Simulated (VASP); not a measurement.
```
Ta2N
1.0
    2.92404     0.00000     0.00000
   -1.46202     2.53229     0.00000
    0.00000     0.00000    16.35107
N Ta
1 2
Cartesian
  0.02130   0.03073   8.14651
  0.01252   1.68155   9.43182
  1.42819   0.82001   6.94827
```

These are LDA (Ceperley-Alder, Perdew-Zunger), VASP's LDA PAW potentials (set 64) (plane waves; VASP) values and carry that method's errors. Run with 400 eV cut-off, 13×13×1 Γ-centred mesh, first-order Methfessel-Paxton smearing of 0.20 eV, potentials N Ta_pv.

At this cut-off the stress carries a Pulay error, which pulls relaxed volumes low. The cell holds a wide vacuum, so values per volume refer to the whole cell.

Question: The ions are relaxed. Which structure does the run end with?

Answer: 
```
Ta2N
1.0
    2.92404     0.00000     0.00000
   -1.46202     2.53229     0.00000
    0.00000     0.00000    16.35107
N Ta
1 2
Direct
  0.99951   0.99923   0.50000
  0.33814   0.66896   0.58055
  0.66235   0.33181   0.41946
```

Question: How much energy does the relaxation gain?

Answer: The energy (σ→0) changes by -25.7 meV/atom, in 8 ionic steps.

```tsv
step	E(σ→0) (eV)	max force (eV/Å)	pressure (GPa)	volume (Å³)
1	-34.0568	1.337	3.78	121.07
2	-34.1130	0.571	2.11	121.07
3	-34.1169	0.420	2.38	121.07
4	-34.1253	0.216	1.47	121.07
5	-34.1280	0.340	0.41	121.07
6	-34.1330	0.165	-0.59	121.07
7	-34.1334	0.110	-0.94	121.07
8	-34.1340	0.032	-0.77	121.07
```

The cell is a sheet with vacuum, built from a generated structure.
